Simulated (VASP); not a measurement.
VASP runs on PbF2 (fluorite) share one base input (PBE GGA, plane waves, VASP's PBE PAW potentials (set 64)) and change the settings named in each case.

INCAR:
```
ENCUT=520   ! plane-wave cut-off (eV)
NELM=100   ! most electronic steps
ISIF=2
LREAL=.FALSE.
SYSTEM=PbF2
LWAVE=.FALSE.
GGA=PE   ! PBE
ISMEAR=0
SIGMA=0.05
LMAXMIX=4   ! l cut-off of mixed one-centre charges
PREC=Accurate
LASPH=.TRUE.   ! aspherical one-centre terms
LCHARG=.FALSE.
EDIFF=1E-6   ! SCF stop (eV)
ALGO=Normal
```

**POSCAR**
```
PbF2
1.0
  0.0000000000   3.0405300000   2.9546830000
  2.9555420000   0.0000000000   2.9546830000
  2.9555420000   3.0405300000   0.0000000000
Pb F
1 2
Cartesian
  0.0000000000   0.0000000000   0.0000000000
  1.4777710000   1.5202650000   1.4773415000
  4.4904790934   4.5607950000   4.4320245000
```

File KPOINTS:
```
Automatic mesh
0
Gamma
6 6 6
0 0 0
```

POTCAR, in this order: Pb_d F (PBE.64 set). Program: vasp_std.

```
change                                           E(σ→0) (eV/atom)  pressure (GPa)  largest force (eV/Å)  gap on the mesh (eV)
-----------------------------------------------  ----------------  --------------  --------------------  --------------------
base run                                                  -4.7794            1.01                 0.144                  4.35
GGA = PS                                                  -4.9717           -2.60                 0.129                  4.24
IVDW = 12                                                 -4.9300           -0.32                 0.144                  4.35
GGA = RE                                                  -4.5094            3.38                 0.151                  4.45
GGA = RP                                                  -4.4983            4.17                 0.154                  4.48
IVDW = 11                                                 -4.8802            0.37                 0.142                  4.35
GGA removed, LMIXTAU = .TRUE., METAGGA = R2SCAN          -23.3827             ___                   ___                   ___
```

Q: Complete the blanks.

A: 
- GGA removed, LMIXTAU = .TRUE., METAGGA = R2SCAN, pressure (GPa): -1.74
- GGA removed, LMIXTAU = .TRUE., METAGGA = R2SCAN, largest force (eV/Å): 0.139
- GGA removed, LMIXTAU = .TRUE., METAGGA = R2SCAN, gap on the mesh (eV): 4.86

Energies of different potentials or functionals have different zeros. Unless said otherwise, spin-orbit coupling is left out, though it shifts the bands of the heavy elements here.

Left out are runs that ran out of time, are held back, or changed the cell or the kind of run, fixed moments of cells without a moment, rows past the twelfth, gaps on odd meshes, pressures of charged cells and columns that move by less than the noise.

The compound is PbF2 in the fluorite structure, the β form. The cell was not relaxed at this level, it is distorted from the ideal structure.
